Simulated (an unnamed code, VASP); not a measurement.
**Cross-check of AlAsN2 (alpha-NaFeO2 type (invented)) between VASP and the unnamed code**

Aim: how closely do two programs agree when they are given the same cell, functional and k mesh? The cell is generated by rule, not measured, and may not be a known phase. The cell is taken from a series of runs on this material, whose earlier steps may have relaxed, scaled, displaced or heated it; both programs get it as it stands.

Main program and level: unnamed code; plane waves, with VASP 6.6.1 beside it; PBE.

## Step 1: The starting structure

It takes space group R-3m (No. 166, trigonal). The conventional cell has a = 3.072 Å, b = 3.072 Å, c = 15.312 Å, α = 90.00°, β = 90.00°, γ = 120.00°. Al has 6 N at 2.09 Å nearest. Nearest to As lie 6 N at 2.29 Å. Nearest to N lie 3 Al at 2.09 Å and 3 As at 2.29 Å. Farther neighbours and most contacts between anions are not listed.

## Step 2: unnamed code: relaxation of cell and atoms, PBE

The unnamed code runs on its default PAW (the set named soft_2) files.

The relaxed volume is the usual yardstick between codes: in a stiff, nearly cubic crystal its relative difference is about their pressure difference at one cell divided by the bulk modulus.

input.yaml

```yaml
crystal:
  lattice:
    - [1.5359123717, 0.8867594212, 5.1038378363]
    - [-1.5359123717, 0.8867594212, 5.1038378363]
    - [0.0, -1.7735188425, 5.1038378363]
  atoms:
    - { symbol: Al, position: [1.0, 0.0, 0.0] }
    - { symbol: As, position: [0.5, 0.5, 0.5] }
    - { symbol: "N", position: [0.2614206198, 0.2614206198, 0.2614206198] }
    - { symbol: "N", position: [0.7385793802, 0.7385793802, 0.7385793802] }
kpoints:
  mp_grid: { grid: [15, 15, 15] }
hamiltonian:
  xc: pbe
scf:
  occupations: { method: gaussian, width: 0.1 }
output:
  forces: true
  stress: true
  eigenvalues: true
  write_density: true
  write_potential: true
  elf: true
  volumetric_format: npy
relax:
  adjacent_minimum: "off"
  f_tol: 0.005
  max_steps: 80
  cell: { stress_tol: 0.05 }
```

Run with:

```bash
dft run input.yaml --threads 2 --pin off --max-ram 5120MiB --backend cpu --events-out ev --progress --plain --runs-dir out
```

Numbers of over 12 decimals in the logs are rounded to 6 here.

Output:

```text
basis.fft_grid_basis auto: the FFT boxes are laid along the combinations [[1, -1, 0], [0, 1, 0], [0, -1, 1]] of the cell's own vectors, 3.072, 5.403 and 3.072 Å long. The dense box has 24×40×24 points. Along the cell's own vectors, as sized, it would have 40×40×40, 2.78 times as many. Of the 12 symmetry operations that the crystal satisfies within crystal.symmetry.tolerance (time reversal apart; of a slab, those that [...]
Engine: dft, aarch64-unknown-linux-gnu
Pseudopotentials: kind: paw
Pseudopotential: Al, paw, valence charge 3, recommended cutoff 420 eV (normal), Al.paw
Pseudopotential: As, paw, valence charge 15, recommended cutoff 420 eV (normal), As.paw
Pseudopotential: N, paw, valence charge 5, recommended cutoff 420 eV (normal), N.paw
Functional definition: PBE
  parameter kappa = 0.804
  parameter beta = 0.066725
  exchange = pbe_x(kappa = kappa, mu = beta*pi^2/3)
  correlation = pbe_c(beta = beta)
Crystal: 4 atoms, lattice volume = 41.708 Å³
Basis set: ecut = 420 eV, 821 PW (Γ), FFT grids on a1−a2, a2, −a2+a3, exchange–correlation on 48×80×48 points (8 copies of the dense FFT grid, shifted against one another)
Bands: 18, of which v1, the nominal top of the filled ones, is band 14 counted from 1 (13 counted from 0)
Symmetry: 12 space group operations
Space group: R-3m (ITA 166), of the structure as read, at distance tolerance 3.5e-5 Å
k-points: 344 of 3375
Non-local potential: Al, projectors of the file, l = 0: 2, l = 1: 2, l = 2: 1
Non-local potential: As, projectors of the file, l = 0: 2, l = 1: 2, l = 2: 3, l = 3: 1
Non-local potential: N, projectors of the file, l = 0: 2, l = 1: 2, l = 2: 1
PAW form: soft (Blöchl's): semilocal exchange-correlation on the pseudo side does not see the compensation charge
PAW one-centre angular grid: Al, 110 points (default); XC on 64 Gauss nodes
PAW one-centre angular grid: As, 590 points (default); XC on 64 Gauss nodes
PAW one-centre angular grid: N, 110 points (default); XC on 64 Gauss nodes
Initial density: superposition of atomic densities (neutral atoms: chi_scale 0, normalization atom), corrected by the library's trained network
Initial wavefunctions: pseudopotential atomic-orbital guess
Functional: x = pbe(κ = 0.804, μ = 0.219515), c = pbe(β = 0.066725)
SCF iter   1: F=—  HF=-6161.339180 eV  |F-HF|=—  |Δ(HF+E_count)|=         —  Δρ=3.43e-3  dr2=6.11e-3  ethr=1.77e-3  ⟨swp⟩=5.1  Hψ=30098  notcnv=0
preconditioner: auto → Kerker (q_TF=auto, 2.553 Å⁻¹)  [metal: Δε(μ)=0.045 eV  Ē_g=11.131 eV  σ=0.100 eV  W_gap=0.25  n_scr=16 (ndim 8)  ℏωp=24.4 eV  f_vac=0.000  D(μ)=0.10/eV (n_scr^D=0)]
SCF iter   2: F=—  HF=-6161.338483 eV  |F-HF|=—  |Δ(HF+E_count)|=   6.97e-4  Δρ=1.97e-3  dr2=1.75e-3  ethr=2.18e-5  ⟨swp⟩=1.2  Hψ=9054  notcnv=0
SCF iter   3: F=—  HF=-6161.338382 eV  |F-HF|=—  |Δ(HF+E_count)|=   1.01e-4  Δρ=7.26e-4  dr2=3.26e-4  ethr=6.24e-6  ⟨swp⟩=2.3  Hψ=11082  notcnv=0
SCF iter   4: F=—  HF=-6161.338299 eV  |F-HF|=—  |Δ(HF+E_count)|=   8.21e-5  Δρ=2.15e-4  dr2=1.51e-5  ethr=1.16e-6  ⟨swp⟩=2.1  Hψ=10707  notcnv=0
SCF iter   5: F=—  HF=-6161.338288 eV  |F-HF|=—  |Δ(HF+E_count)|=   1.19e-5  Δρ=6.35e-5  dr2=1.75e-6  ethr=5.38e-8  ⟨swp⟩=2.2  Hψ=11038  notcnv=0
SCF iter   6: F=—  HF=-6161.338287 eV  |F-HF|=—  |Δ(HF+E_count)|=   3.14e-7  Δρ=1.47e-5  dr2=1.29e-7  ethr=6.24e-9  ⟨swp⟩=2.1  Hψ=10815  notcnv=0
SCF iter   7: F=-6161.338287 eV  HF=-6161.338287 eV  |F-HF|=7.66e-9  |Δ(HF+E_count)|=   3.72e-8  Δρ=2.41e-6  dr2=2.84e-9  ethr=3.57e-10  ⟨swp⟩=7.9  Hψ=40491  notcnv=0
SCF 1 converged in 7 iterations: F = -6161.338287 eV  dr2 = 2.84e-9
  greatest PAW one-centre occupation: 1.000 electrons in one spin orbital (limit 2), on the As atom at site 1 (counted from 0), in its partial waves of l = 2
relax step   1: F+E_penalty+E_count = -6161.33828719 eV  Δ(F+E_penalty+E_count) = +0.000e0 eV  max|allowed force component| = 2.602e-3 eV/Å  Δτ_max = 0.0000 Å  P = +0.131 GPa  Ω = 41.708 Å³  (7 SCF iters, dr2 threshold 1.00e-7 eV, accepted)
[...]
relax step   2: F+E_penalty+E_count = -6161.33823746 eV  Δ(F+E_penalty+E_count) = +4.973e-5 eV  max|allowed force component| = 3.918e-3 eV/Å  Δτ_max = 0.0001 Å  P = +0.033 GPa  Ω = 41.729 Å³  energy of the carried Pulay correction = -6.031e-5 eV  (4 SCF iters, dr2 threshold 5.13e-8 eV, accepted)
[...]
relax step   3: F+E_penalty+E_count = -6161.33828529 eV  Δ(F+E_penalty+E_count) = -4.784e-5 eV  max|allowed force component| = 3.907e-3 eV/Å  Δτ_max = 0.0000 Å  P = +0.035 GPa  Ω = 41.729 Å³  stress off target by 4.47e-2 GPa  SCF on the basis re-selected at this cell (its energy is not comparable with the rows above)  (5 SCF iters)
basis re-selected at this cell: Δ(F+E_penalty+E_count) = -4.784e-5 eV, ΔP = +0.002 GPa vs the last step (what re-selecting the basis moved, of the pressure what is left beyond the Pulay correction that the steps carried, after the strain that the cell walked since its last selection, with what the two solves' SCF thresholds leave and, on support functions, any second-order correction that the steps lacked; it is no m [...]
SCF converged after 5 iterations
Free energy (F): -6161.338285 eV
Harris-Foulkes:  -6161.338285 eV  (|F-HF|=1.18e-11)
Internal energy: -6161.337783 eV  (E = F + TS)
E sigma→0 (E₀):  -6161.338034 eV
Entropy (-TS):   -0.000502 eV (-0.126 meV/atom)
Fermi energy:    13.449477 eV
--- Per-component energies (eV) ---
  E_band       = -150.296760
  E_kinetic    = 388.078037
  E_local      = -2065.679531  (includes V_loc(G=0)·N_el)
  E_nonlocal   = -571.012581
  E_hartree    = 1083.435084
  E_xc         = -241.560858
  E_vxc        = -264.117311  (∫ρ·V_xc dr)
  E_paw        = -2553.335558  (= ΣΔE_a)
  E_vpaw       = 195.564326  (= ΣTr[D̂ρ^β])
  E_aug_tail   = 0.000188  (compensation charges beyond the density's cutoff)
  E_ewald      = -2201.262566
  E_smearing   = -0.000502  (= −TS)
  E_closure    = 0.000000  (closes the sum)
  Σ components = -6161.338285   (vs F -6161.338285, Δ=0.00e0)
--- Forces (eV/Å), atoms counted from 1 ---
  atom   1  Al     0.00000000     0.00000000    -0.00000000
  atom   2  As    -0.00000000     0.00000000     0.00000000
  atom   3  N      0.00000000     0.00000000    -0.00390701
  atom   4  N     -0.00000000    -0.00000000     0.00390701
  max |Σ_I F_I| component: 1.05e-30 eV/Å
--- Stress (GPa, compression-positive) ---
        0.030240       0.000000       0.000000
        0.000000       0.030240      -0.000000
        0.000000      -0.000000       0.044698
  P = ⅓ Tr σ = 0.0351 GPa (0.351 kbar)
--- Band table (eV; the first three rows and the last of 344) ---
  k-point 0: bands = [... 10 lower, 10.2784, 10.6522, 10.7361, 10.7361, 14.7596, 16.1020, 16.1020, 19.1563]
  k-point 1: bands = [... 10 lower, 10.1950, 10.4445, 10.6548, 11.5279, 14.9698, 15.7363, 16.1655, 19.3966]
  k-point 2: bands = [... 10 lower, 9.9756, 10.4105, 10.4326, 12.0738, 15.0457, 15.5055, 16.3151, 19.7079]
  k-point 343: bands = [... 10 lower, 9.9938, 10.4962, 10.8589, 13.4558, 14.4529, 16.2166, 16.3573, 18.2962]
--- Relaxed structure (2 steps of the walk, 2 accepted, 1 SCFs on fresh bases) ---
  F+E_penalty+E_count = -6161.33828529 eV   max|allowed force component| = 3.907e-3 eV/Å   (the final SCF, on the basis selected at the relaxed cell)
  cell:  # Å, volume = 41.7289 Å³
    - [1.536269, 0.886965, 5.104014]
    - [-1.536269, 0.886965, 5.104014]
    - [0, -1.773931, 5.104014]
  atoms:
    - { symbol: Al, position: [1.0, 1.1102230246251565e-16, 0.0] }
    - { symbol: As, position: [0.500000, 0.500000, 0.500000] }
    - { symbol: N, position: [0.261425, 0.261425, 0.261425] }
    - { symbol: N, position: [0.738575, 0.738575, 0.738575] }
```

The job ended after 19 s (2 threads of Arm Neoverse V2, shared host; peak memory 0.52 GiB).

The column dr2 measures how far the density is from self-consistency, as an energy; F and HF (Harris–Foulkes) agree once it is small.

## Step 3: VASP: relaxation of cell and atoms, PBE

The same cell, functional, mesh and smearing now go to VASP, with its own data sets.

Lines of VASP's logs that name or quote its potential files are left out.

INCAR

```
SYSTEM = AlAsN2
PREC = Accurate
ENCUT = 600
EDIFF = 1E-07
NELM = 120
ISMEAR = 0
SIGMA = 0.1
LREAL = .FALSE.
ALGO = Normal
GGA = PE
NBANDS = 15
LORBIT = 11
LWAVE = .FALSE.
LCHARG = .FALSE.
ISIF = 3
IBRION = 2
NSW = 80
EDIFFG = -0.005
LASPH = .TRUE.
GGA_COMPAT = .FALSE.
NELMIN = 4
```

POSCAR

```
AlAsN2
1.0
    1.5359120000      0.8867590000      5.1038380000
   -1.5359120000      0.8867590000      5.1038380000
    0.0000000000     -1.7735190000      5.1038380000
Al As N
1 1 2
Direct
    0.0000000000      0.0000000000      0.0000000000
    0.5000000940      0.5000000940      0.4999998120
    0.2614206376      0.2614206376      0.2614204902
    0.7385794851      0.7385794851      0.7385790686
```

KPOINTS

```
Automatic mesh
0
Gamma
15 15 15
0 0 0
```

PAW data sets: Al, As and N (PBE family, release 64).

Run with:

```bash
mpirun -np 1 vasp_std
```

Output:

```text
[banner, memory and clock lines left out]
running    1 mpi-ranks, on    1 nodes
 distrk:  each k-point on    1 cores,    1 groups
 distr:  one band on    1 cores,    1 groups

 POSCAR found type information on POSCAR AlAsN
 POSCAR found :  3 types and       4 ions
 LDA part: xc-table for (Slater+PW92), standard interpolation
 POSCAR, INCAR and KPOINTS ok, starting setup
 FFT: planning ... GRIDC
 FFT: planning ... GRID_SOFT
 FFT: planning ... GRID
 WAVECAR not read
 entering main loop
       N       E                     dE             d eps       ncg     rms          rms(c)
DAV:   1     0.650862121980E+02    0.65086E+02   -0.91836E+03 10408   0.120E+03
DAV:   2    -0.243844852705E+02   -0.89471E+02   -0.83921E+02 13931   0.233E+02
DAV:   3    -0.288638322555E+02   -0.44793E+01   -0.44588E+01 13491   0.573E+01
DAV:   4    -0.288916851816E+02   -0.27853E-01   -0.27846E-01 12399   0.479E+00
DAV:   5    -0.288919686804E+02   -0.28350E-03   -0.28346E-03 13806   0.471E-01    0.115E+01
DAV:   6    -0.248798023281E+02    0.40122E+01   -0.14084E+01 13750   0.300E+01    0.468E+00
DAV:   7    -0.249119401645E+02   -0.32138E-01   -0.14903E+00 10915   0.918E+00    0.353E+00
DAV:   8    -0.249041762009E+02    0.77640E-02   -0.16382E-01 13904   0.314E+00    0.758E-01
DAV:   9    -0.248993960876E+02    0.47801E-02   -0.13219E-02 13330   0.951E-01    0.398E-01
DAV:  10    -0.248983035714E+02    0.10925E-02   -0.65019E-03 12371   0.576E-01    0.110E-01
DAV:  11    -0.248983763821E+02   -0.72811E-04   -0.55156E-04 13260   0.180E-01    0.324E-02
DAV:  12    -0.248983745277E+02    0.18544E-05   -0.72555E-05 13610   0.730E-02    0.139E-02
DAV:  13    -0.248983723901E+02    0.21376E-05   -0.74989E-06 13078   0.256E-02    0.255E-03
DAV:  14    -0.248983725567E+02   -0.16661E-06   -0.18995E-06 13736   0.101E-02    0.137E-03
DAV:  15    -0.248983725530E+02    0.37563E-08   -0.35188E-08  7827   0.180E-03
   1 F= -.24898373E+02 E0= -.24898115E+02  d E =-.248984E+02
 curvature:   0.00 expect dE= 0.000E+00 dE for cont linesearch  0.000E+00
 trial: gam= 0.00000 g(F)=  0.944E-05 g(S)=  0.316E-05 ort = 0.000E+00 (trialstep = 0.100E+01)
 search vector abs. value=  0.126E-04
 bond charge predicted
       N       E                     dE             d eps       ncg     rms          rms(c)
DAV:   1    -0.248983826584E+02   -0.10102E-04   -0.18836E-03 10404   0.340E-01    0.147E-02
DAV:   2    -0.248983792455E+02    0.34129E-05   -0.33995E-05 14800   0.434E-02    0.606E-03
DAV:   3    -0.248983784734E+02    0.77204E-06   -0.19218E-06 11419   0.117E-02    0.237E-03
DAV:   4    -0.248983784571E+02    0.16321E-07   -0.41485E-07 12644   0.452E-03
   2 F= -.24898378E+02 E0= -.24898118E+02  d E =-.590411E-05
 trial-energy change:   -0.000006  1 .order   -0.000006   -0.000013    0.000001
 step:   0.9338(harm=  0.9338)  dis= 0.00045  next Energy=   -24.898378 (dE=-0.588E-05)
 reached required accuracy - stopping structural energy minimisation
```

OUTCAR, selected parts (step 3):

```text
ion  position               nearest neighbor table
   1  0.000  0.000  0.000-   4 2.09   4 2.09   4 2.09   3 2.09   3 2.09   3 2.09   2 3.11   2 3.11
                             2 3.11   2 3.11   2 3.11   2 3.11
   2  0.500  0.500  0.500-   3 2.29   3 2.29   3 2.29   4 2.29   4 2.29   4 2.29   1 3.11   1 3.11
                             1 3.11   1 3.11   1 3.11   1 3.11
   3  0.261  0.261  0.261-   1 2.09   1 2.09   1 2.09   2 2.29   2 2.29   2 2.29
   4  0.739  0.739  0.739-   1 2.09   1 2.09   1 2.09   2 2.29   2 2.29   2 2.29

  LATTYP: Found a trigonal (rhomboedric) cell.
 ALAT       =     5.4031962324
 COS(alpha) =     0.8383925950

 Subroutine GETGRP returns: Found 12 space group operations
 (whereof 12 operations were pure point group operations)

The static configuration has the point symmetry D_3d.

 Found    344 irreducible k-points:

   k-points           NKPTS =    344   k-points in BZ     NKDIM =    344   number of bands    NBANDS=     15

   dimension x,y,z NGX =    48 NGY =   48 NGZ =   48
   dimension x,y,z NGXF=    96 NGYF=   96 NGZF=   96

   ENCUT  =  600.0 eV  44.10 Ry    6.64 a.u.  10.79 10.79 10.79*2*pi/ulx,y,z

   NELECT =      18.0000    total number of electrons

 k-points in reciprocal lattice and weights: Automatic mesh
   0.00000000  0.00000000  0.00000000       0.000
   0.06666667 -0.00000000  0.00000000       0.002
   0.13333333  0.00000000  0.00000000       0.002
   0.20000000  0.00000000  0.00000000       0.002
   0.26666667  0.00000000  0.00000000       0.002
   0.33333333  0.00000000  0.00000000       0.002
   0.40000000 -0.00000000  0.00000000       0.002
   0.46666667  0.00000000  0.00000000       0.002
   0.06666667  0.06666667  0.00000000       0.002
[...]
0.46666667  0.46666667  0.46666667       0.001
  -0.46666667  0.46666667  0.46666667       0.002

 average (electrostatic) potential at core
       1 -71.7078       2 -47.3973       3 -59.8619       4 -59.8619

 E-fermi :   9.7046

 k-point     1 :       0.0000    0.0000    0.0000
  band No.  band energies     occupation
    ...
      5       6.5344      2.00000
      6       6.5344      2.00000
      7       6.9166      2.00000
      8       6.9915      2.00000
      9       6.9915      2.00000
     10      11.0191      0.00000
     11      12.3599      0.00000
     12      12.3599      0.00000
     13      15.4201      0.00000
     14      18.6153      0.00000
    ...

 k-point     2 :       0.0667   -0.0000    0.0000
  band No.  band energies     occupation
    ...
      5       6.0141      2.00000
      6       6.4505      2.00000
      7       6.6982      2.00000
      8       6.9099      2.00000
      9       7.7868      2.00000
     10      11.2299      0.00000
     11      11.9949      0.00000
     12      12.4237      0.00000
     13      15.6571      0.00000
     14      18.0984      0.00000
    ...

 k-point     3 :       0.1333    0.0000    0.0000
  band No.  band energies     occupation
    ...
      5       5.0383      2.00000
      6       6.2304      2.00000
      7       6.6632      2.00000
      8       6.6872      2.00000
      9       8.3319      2.00000
     10      11.3040      0.00000
     11      11.7664      0.00000
     12      12.5738      0.00000
     13      15.9635      0.00000
     14      17.1719      0.00000
    ...

  Total        0.0073554      0.0073554      0.0129498      0.0000000     -0.0000000      0.0000000
  in kB        0.2826469      0.2826470      0.4976214      0.0000000     -0.0000000      0.0000000
  external PRESSURE =       0.3543051 kB  Pullay stress =       0.0000000 kB

  energy-cutoff  :      600.00
  volume of cell :       41.69
      direct lattice vectors                 reciprocal lattice vectors
     1.535723361  0.886650089  5.103382301     0.325579471  0.187973369  0.065316172
    -1.535723361  0.886650089  5.103382301    -0.325579471  0.187973369  0.065316172
     0.000000000 -1.773301178  5.103382301     0.000000000 -0.375946737  0.065316135

 POSITION                                       TOTAL-FORCE (eV/Angst)
 -----------------------------------------------------------------------------------
      0.00000     -0.00000     15.31015        -0.000000     -0.000000     -0.000000
      0.00000      0.00000      7.65507        -0.000000     -0.000000     -0.000000
      0.00000     -0.00000      4.00286         0.000000     -0.000000      0.002169
      0.00000      0.00000     11.30728        -0.000000      0.000000     -0.002169
 -----------------------------------------------------------------------------------
    total drift:                                0.000000     -0.000761      0.000693

  FREE ENERGIE OF THE ION-ELECTRON SYSTEM (eV)
  ---------------------------------------------------
  free  energy   TOTEN  =       -24.8983784571 eV

  energy  without entropy=      -24.8978583559  energy(sigma->0) =      -24.89811841

 reached required accuracy - stopping structural energy minimisation

 total charge
# of ion       s       p       d       tot
------------------------------------------
    1        0.322   0.353   0.000   0.675
    2        1.475   0.971   0.114   2.560
    3        1.254   2.418   0.000   3.673
    4        1.254   2.418   0.000   3.673
--------------------------------------------------
tot          4.306   6.160   0.114  10.580

[... 3 further parts left out ...]
```

## Step 4: Side by side

Known differences besides the potentials themselves: the data sets hold 28 valence electrons in the unnamed code (on its default PAW (the set named soft_2) files) and 18 in VASP; the cutoff is 420 eV in the unnamed code and 600 eV in VASP; the unnamed code adds a Pulay correction to the stress that steers its cell, VASP none. Total energies have different zeros and are not compared.

The two programs side by side:

| quantity | unnamed code | VASP | difference |
| --- | --- | --- | --- |
| volume (Å³) | 41.73 | 41.69 | +0.08 % |
| edge a after relaxation, in the typed setting (Å) | 5.404 | 5.403 | +0.01 % |

## Step 5: Summary of results

```
difference in volume (relaxation of cell and atoms, PBE) : 0.083 %
```

What this shows: The difference in volume is 0.083 % (relaxation of cell and atoms, PBE), within the 1.2 % picked in this series as the mark of a large difference, as far as the stopping tolerances let one tell. The data sets hold unlike numbers of valence electrons (28 in the unnamed code and 18 in VASP), so part of the differences may come from the potentials. Such differences can come from data sets, numerical settings and the points named under the comparisons, not from the functional's error against experiment.

[Lines on the potential files, build, host, timing and source positions are cut from VASP's logs without a mark.]

[Logs are printed without paths, hosts, clocks, repeated set-up lines and the standing remarks that a program may print on its own settings, such as how far it seeks lower states.]

[Hosts, paths, dates, database ids (printed as entryN), source tags and the programs' standing remarks are cut or masked in the printed files.]

[VASP runs that did not converge can be left out without a line of their own.]
